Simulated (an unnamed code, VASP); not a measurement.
# Ta (Ta wire along [111], 4 atoms a period): VASP beside the unnamed code, part 2 of 2

Aim: how closely do two programs agree when they are given the same cell, functional and k mesh? Of the first pair: The structure shown is the start of the unnamed-code relaxation below; VASP solves that cell, so the two are compared at the walk's first step.

VASP 6.6.1 and the unnamed code.

So far: Starting point; the unnamed code: relaxation, PBE.

## 3. VASP: single point, PBE, start cell, pair 1

Level of this step: PBE, zero-moment start; plane waves and PAW (Ta_pv) (VASP).

The same cell, functional, mesh and smearing now go to VASP, with its own data sets.

Lines of VASP's logs that name or quote its potential files are left out.

INCAR reads:

```
SYSTEM = Ta
PREC = Accurate
ENCUT = 400
EDIFF = 1E-06
NELM = 200
ISMEAR = -1
SIGMA = 0.1
LREAL = Auto
ALGO = Normal
GGA = PE
NBANDS = 224
ISPIN = 2
MAGMOM = 0 -0 -0 0 0 -0 -0 0 0 0 -0 0 0 0 -0 0 0 -0 0 0 -0 -0 -0 0 -0 -0 0 0 -0 -0 0 0 -0 -0 0
LASPH = .TRUE.
LMAXMIX = 4
LORBIT = 11
LWAVE = .FALSE.
LCHARG = .FALSE.
ISIF = 2
GGA_COMPAT = .FALSE.
```

POSCAR reads:

```
Ta
1.0
   11.4950000000      0.0000000000      0.0000000000
    0.0000000000      9.5110000000      0.0000000000
    0.0000000000      0.0000000000     28.4347458894
Ta
35
Direct
    0.3694710744      0.4999878036      0.0000000000
    0.5000082645      0.3421113448      0.0555530901
    0.5000082645      0.6578643676      0.0555580136
    0.6305453676      0.4999878036      0.0000000000
    0.3694710744      0.4999878036      0.1111111037
    0.5000082645      0.3421113448      0.1666641938
    0.5000082645      0.6578643676      0.1666691525
    0.6305453676      0.4999878036      0.1111111037
    0.3694710744      0.4999878036      0.2222222075
    0.5000082645      0.3421113448      0.2777752975
    0.5000082645      0.6578643676      0.2777802563
    0.6305453676      0.4999878036      0.2222222075
    0.3694710744      0.4999878036      0.3333333464
    0.5000082645      0.3421113448      0.3888864013
    0.5000082645      0.6578643676      0.3888913600
    0.6305453676      0.4999878036      0.3333333464
    0.3720809047      0.5052448744      0.4444444501
    0.5000082645      0.6578643676      0.5000024637
    0.6305453676      0.4999878036      0.4444444501
    0.3694710744      0.4999878036      0.5555555538
    0.5000082645      0.3421113448      0.6111086439
    0.5000082645      0.6578643676      0.6111135675
    0.6305453676      0.4999878036      0.5555555538
    0.3694710744      0.4999878036      0.6666666575
    0.5000082645      0.3421113448      0.7222197476
    0.5000082645      0.6578643676      0.7222247063
    0.6305453676      0.4999878036      0.6666666575
    0.3694710744      0.4999878036      0.7777777613
    0.5000082645      0.3421113448      0.8333308514
    0.5000082645      0.6578643676      0.8333358101
    0.6305453676      0.4999878036      0.7777777613
    0.3694710744      0.4999878036      0.8888889002
    0.5000082645      0.3421113448      0.9444419903
    0.5000082645      0.6578643676      0.9444469138
    0.6305453676      0.4999878036      0.8888889002
```

KPOINTS reads:

```
Automatic mesh
0
Gamma
1 1 1
0 0 0
```

Potentials, in the order of the species: Ta_pv (PBE family, release 64).

Launch:

```bash
> mpirun -np 4 vasp_gam
```

Numbers of over 12 decimals in the logs are rounded to 6 here.

The program printed:

```text
[banner, memory and clock lines left out]
running    4 mpi-ranks, on    1 nodes
[...]
LDA part: xc-table for (Slater+PW92), standard interpolation
 POSCAR, INCAR and KPOINTS ok, starting setup
[...]
entering main loop
       N       E                     dE             d eps       ncg     rms          rms(c)
DAV:   1     0.316943363624E+04    0.31694E+04   -0.19807E+05  1208   0.120E+03
DAV:   2    -0.831030502442E+02   -0.32525E+04   -0.31631E+04  1096   0.344E+02
DAV:   3    -0.367032121970E+03   -0.28393E+03   -0.26812E+03  1216   0.723E+01
DAV:   4    -0.394027845370E+03   -0.26996E+02   -0.25030E+02  1128   0.158E+01
[...]
DAV:  29    -0.343305810024E+03   -0.40211E-05   -0.21866E-06   624   0.226E-03    0.948E-04
DAV:  30    -0.343305811486E+03   -0.14620E-05   -0.15759E-06   584   0.134E-03    0.614E-04
DAV:  31    -0.343305811851E+03   -0.36498E-06   -0.10839E-06   592   0.906E-04
   1 F= -.34330581E+03 E0= -.34267865E+03  d E =-.125431E+01  mag=    -0.0015
```

Parts of OUTCAR (step 3):

```text
  Total       -4.6669873      0.0735567     -8.5518376      0.6067504      0.0089591      0.0161309
  in kB       -2.4052637      0.0379095     -4.4074309      0.3127059      0.0046173      0.0083135
  external PRESSURE =      -2.2582617 kB  Pullay stress =       0.0000000 kB

 POSITION                                       TOTAL-FORCE (eV/Angst)
 -----------------------------------------------------------------------------------
      4.24707      4.75538      0.00000        -0.073846     -0.007349      0.000505
      5.74760      3.25382      1.57964        -0.000927     -0.044654     -0.027676
      5.74760      6.25695      1.57978         0.000761      0.060092      0.005481
      7.24812      4.75538      0.00000         0.073849     -0.007224     -0.002731
      4.24707      4.75538      3.15942        -0.032535     -0.005196     -0.004544
      5.74760      3.25382      4.73905         0.002068     -0.135673      0.071357
      5.74760      6.25695      4.73919        -0.001102      0.062571      0.037871
      7.24812      4.75538      3.15942         0.028203     -0.008553     -0.003759
      4.24707      4.75538      6.31883        -0.080950      0.027290     -0.021115
      5.74760      3.25382      7.89847         0.004629     -0.032857     -0.096799
      5.74760      6.25695      7.89861         0.005350      0.040983      0.011640
      7.24812      4.75538      6.31883         0.076586      0.019182     -0.013330
      4.24707      4.75538      9.47825        -0.161810     -0.097180      0.216684
      5.74760      3.25382     11.05789        -0.006558      0.203807      0.192847
[...]
-----------------------------------------------------------------------------------
    total drift:                                0.002470      0.001934     -0.000937

  FREE ENERGIE OF THE ION-ELECTRON SYSTEM (eV)
  ---------------------------------------------------
  free  energy   TOTEN  =      -343.3058118512 eV

  energy  without entropy=     -342.0514979305  energy(sigma->0) =     -342.67865489

 magnetization (x)
# of ion       s       p       d       tot
------------------------------------------
    1       -0.000  -0.000  -0.000  -0.000
    2       -0.000  -0.000   0.000   0.000
    3        0.000   0.000   0.000   0.000
    4       -0.000  -0.000  -0.000  -0.000
    5        0.000  -0.000  -0.000  -0.000
    6        0.000   0.000   0.000   0.000
    7        0.000   0.000   0.000   0.000
    8       -0.000  -0.000  -0.000  -0.000
    9        0.000  -0.000  -0.000  -0.000
   10       -0.000   0.000  -0.000  -0.000
   11       -0.000   0.000   0.000   0.000
   12       -0.000  -0.000  -0.000  -0.000
   13       -0.000  -0.000  -0.000  -0.000
[...]
--------------------------------------------------
tot         -0.000  -0.000  -0.000  -0.000

[... 3 further parts left out ...]
[key lines of the parts left out:]
E-fermi :  -1.4238
```

This run allows spin, but its moments start at zero, where symmetry between the spins tends to hold them. Its electron count is odd, so without a moment it is a metal by construction.

## 4. Side by side

Known differences besides the potentials themselves: the data sets hold 455 valence electrons in the unnamed code (on its default PAW (the set named soft_2) files) and 385 in VASP; the cutoff is 350 eV in the unnamed code and 400 eV in VASP (PREC = Accurate, projectors in real space); the unnamed code's log warns that its cutoff lies below the recommended one. Total energies have different zeros and are not compared.

Forces on 10 of the 35 atoms, those with the largest forces and the largest differences (eV/Å; atoms numbered as in POSCAR):

```
atom         unnamed x, y, z            VASP x, y, z
 Ta6    0.002, -0.120, 0.071    0.002, -0.136, 0.071
 Ta7    -0.001, 0.046, 0.038    -0.001, 0.063, 0.038
Ta15     0.174, 0.335, 0.108     0.176, 0.347, 0.111
Ta17    0.728, -0.484, 0.193    0.722, -0.490, 0.191
Ta18     0.192, 0.300, 0.190     0.193, 0.309, 0.192
Ta19   -1.092, -0.046, 0.192   -1.087, -0.046, 0.191
Ta20   1.165, -0.101, -0.156   1.161, -0.101, -0.156
Ta22    0.012, 0.147, -0.301    0.012, 0.157, -0.305
Ta23  -1.180, -0.078, -0.158  -1.175, -0.078, -0.158
Ta30    0.000, 0.047, -0.045    0.000, 0.063, -0.045
```

The forces differ by 7.3 meV/Å r.m.s., which is 3.1 % of the r.m.s. force of 0.237 eV/Å (both taken over all components). Moments aren't recorded for both runs of this pair, so they may hold unlike magnetic states.

## 5. The unnamed code: relaxation, PBE

This run makes the geometry at which the two programs are then compared.

The structure compared here is the end of the unnamed-code relaxation.

This is the run of step 2 again, met here at its other cell.

## 6. VASP: single point, PBE, relaxed atoms in a fixed cell, pair 2

The same cell, functional, mesh and smearing now go to VASP, with its own data sets.

INCAR is that of step 3.

POSCAR reads:

```
Ta
1.0
   11.4950000000      0.0000000000      0.0000000000
    0.0000000000      9.5110000000      0.0000000000
    0.0000000000      0.0000000000     28.4347458894
Ta
35
Direct
    0.3694710780      0.4999878380      0.0000000000
    0.5000082220      0.3421113370      0.0555530840
    0.5000082220      0.6578643390      0.0555580270
    0.6305453660      0.4999878380      0.0000000000
    0.3694710780      0.4999878380      0.1111111110
    0.5000082220      0.3421113370      0.1666641950
    0.5000082220      0.6578643390      0.1666691380
    0.6305453660      0.4999878380      0.1111111110
    0.3694710780      0.4999878380      0.2222222220
    0.5000082220      0.3421113370      0.2777753060
    0.5000082220      0.6578643390      0.2777802490
    0.6305453660      0.4999878380      0.2222222220
    0.3699368604      0.4998309498      0.3344839902
    0.4997431024      0.3500066228      0.3920015512
    0.5003003294      0.6653428851      0.3880062262
    0.6300846019      0.4994455008      0.3344933521
    0.3775482138      0.5133214936      0.4473556538
    0.5003561630      0.6807709641      0.5007002548
    0.6224484689      0.5123892783      0.4474099552
    0.3777394848      0.5103443925      0.5533100411
    0.5000297246      0.3493583428      0.6092804092
    0.5000350728      0.6644022819      0.6125188483
    0.6226196046      0.5103313422      0.5534091026
    0.3694710780      0.4999878380      0.6666666670
    0.5000082220      0.3421113370      0.7222197510
    0.5000082220      0.6578643390      0.7222246940
    0.6305453660      0.4999878380      0.6666666670
    0.3694710780      0.4999878380      0.7777777780
    0.5000082220      0.3421113370      0.8333308620
    0.5000082220      0.6578643390      0.8333358050
    0.6305453660      0.4999878380      0.7777777780
    0.3694710780      0.4999878380      0.8888888890
    0.5000082220      0.3421113370      0.9444419730
    0.5000082220      0.6578643390      0.9444469160
    0.6305453660      0.4999878380      0.8888888890
```

KPOINTS is that of step 3.

Launch:

```bash
> mpirun -np 4 vasp_gam
```

The program printed:

```text
[... set-up lines as in an earlier step ...]
 entering main loop
       N       E                     dE             d eps       ncg     rms          rms(c)
DAV:   1     0.317283351293E+04    0.31728E+04   -0.19812E+05  1200   0.120E+03
DAV:   2    -0.822428456494E+02   -0.32551E+04   -0.31648E+04  1088   0.344E+02
DAV:   3    -0.367162838392E+03   -0.28492E+03   -0.26900E+03  1208   0.724E+01
DAV:   4    -0.394156741821E+03   -0.26994E+02   -0.24946E+02  1128   0.160E+01
[...]
DAV:  28    -0.343584670370E+03   -0.12123E-04   -0.28901E-06   744   0.314E-03    0.197E-03
DAV:  29    -0.343584674281E+03   -0.39115E-05   -0.15819E-06   632   0.229E-03    0.129E-03
DAV:  30    -0.343584675024E+03   -0.74241E-06   -0.90555E-07   608   0.145E-03
   1 F= -.34358468E+03 E0= -.34297057E+03  d E =-.122821E+01  mag=    -0.0067
```

Hardware: 4 MPI ranks of AMD EPYC 7R43 (Zen 3), shared host.

From OUTCAR (step 6):

```text
  Total        0.5129945     -0.5505674     -6.4367793      0.0161870      0.0166480      0.0148438
  in kB        0.2643862     -0.2837505     -3.3173759      0.0083424      0.0085800      0.0076502
  external PRESSURE =      -1.1122467 kB  Pullay stress =       0.0000000 kB

 POSITION                                       TOTAL-FORCE (eV/Angst)
 -----------------------------------------------------------------------------------
      4.24707      4.75538      0.00000        -0.068468     -0.006483     -0.000718
      5.74759      3.25382      1.57964        -0.000331     -0.041196     -0.016774
      5.74759      6.25695      1.57978        -0.000212      0.059498      0.004870
      7.24812      4.75538      0.00000         0.068391     -0.006833     -0.000606
      4.24707      4.75538      3.15942        -0.035013     -0.015266      0.000381
      5.74759      3.25382      4.73905         0.000151     -0.164365      0.062615
      5.74759      6.25695      4.73919        -0.000003      0.073556      0.064127
      7.24812      4.75538      3.15942         0.035623     -0.015703      0.000409
      4.24707      4.75538      6.31883        -0.045869      0.024884      0.044369
      5.74759      3.25382      7.89847        -0.006355      0.121245      0.072187
      5.74759      6.25695      7.89861         0.007022     -0.111035      0.156008
      7.24812      4.75538      6.31883         0.045766      0.025179      0.044547
      4.25242      4.75389      9.51097         0.015775      0.013509      0.026333
      5.74455      3.32891     11.14646        -0.000099     -0.058208     -0.009495
[...]
-----------------------------------------------------------------------------------
    total drift:                                0.000574     -0.000122     -0.002032

  FREE ENERGIE OF THE ION-ELECTRON SYSTEM (eV)
  ---------------------------------------------------
  free  energy   TOTEN  =      -343.5846750237 eV

  energy  without entropy=     -342.3564638505  energy(sigma->0) =     -342.97056944

 magnetization (x)
# of ion       s       p       d       tot
------------------------------------------
    1       -0.000  -0.000  -0.000  -0.000
    2        0.000   0.000   0.000   0.000
    3        0.000   0.000   0.000   0.000
    4       -0.000  -0.000  -0.000  -0.000
    5       -0.000  -0.000  -0.000  -0.000
    6        0.000  -0.000   0.000   0.000
    7        0.000   0.000   0.000   0.000
    8       -0.000  -0.000  -0.000  -0.000
    9       -0.000  -0.000  -0.000  -0.000
   10       -0.000   0.000  -0.000  -0.000
   11       -0.000   0.000  -0.000  -0.000
   12       -0.000  -0.000  -0.000  -0.000
   13       -0.000  -0.000  -0.000  -0.000
[...]
--------------------------------------------------
tot         -0.000  -0.000  -0.001  -0.001

[... 2 parts as in an earlier step ...]

[... 1 further part left out ...]
[key lines of the parts left out:]
E-fermi :  -1.4214
```

## 7. Differences

What differs besides the data sets and the points named for the pairs above, as far as they apply: the data sets hold 455 valence electrons in the unnamed code (on its default PAW (the set named soft_2) files) and 385 in VASP. Total energies have different zeros and are not compared.

Forces on 10 of the 35 atoms, those with the largest forces and the largest differences (eV/Å; atoms numbered as in POSCAR):

```csv
atom,"unnamed code x, y, z","VASP x, y, z"
Ta6,"0.000, -0.150, 0.062","0.000, -0.164, 0.063"
Ta7,"0.000, 0.058, 0.064","0.000, 0.074, 0.064"
Ta10,"-0.006, 0.132, 0.072","-0.006, 0.121, 0.072"
Ta11,"0.007, -0.121, 0.158","0.007, -0.111, 0.156"
Ta14,"0.000, -0.040, -0.010","0.000, -0.058, -0.009"
Ta21,"0.001, -0.052, -0.004","0.001, -0.070, -0.003"
Ta24,"0.005, 0.001, -0.246","-0.006, 0.001, -0.247"
Ta27,"-0.001, -0.001, -0.240","0.011, -0.002, -0.240"
Ta29,"0.000, -0.133, -0.041","0.000, -0.148, -0.041"
Ta30,"0.000, 0.043, -0.049","0.000, 0.059, -0.049"
```

The forces differ by 7.5 meV/Å r.m.s., which is 13.4 % of the r.m.s. force of 0.056 eV/Å (both taken over all components).

## 8. Outcome

* r.m.s. force difference (single point, PBE, start cell, pair 1): 3.1 % of the r.m.s. force
* r.m.s. force difference (single point, PBE, relaxed atoms in a fixed cell, pair 2): 7.5 meV/Å

The r.m.s. force difference is 3.1 % of the r.m.s. force (single point, PBE, start cell, pair 1), at about the 3 % picked in this series as the mark of a large difference. The data sets hold unlike numbers of valence electrons (455 in the unnamed code and 385 in VASP), so part of the differences may come from the potentials. Such differences can come from data sets, numerical settings and the points named under the comparisons, not from the functional's error against experiment.

[Lines on the potential files, build, host, timing and source positions are cut from VASP's logs without a mark.]

[Logs are printed without paths, hosts, clocks, repeated set-up lines and the standing remarks that a program may print on its own settings, such as how far it seeks lower states.]

[Hosts, paths, dates, database ids (printed as entryN), source tags and the programs' standing remarks are cut or masked in the printed files.]

[VASP runs that did not converge can be left out without a line of their own.]
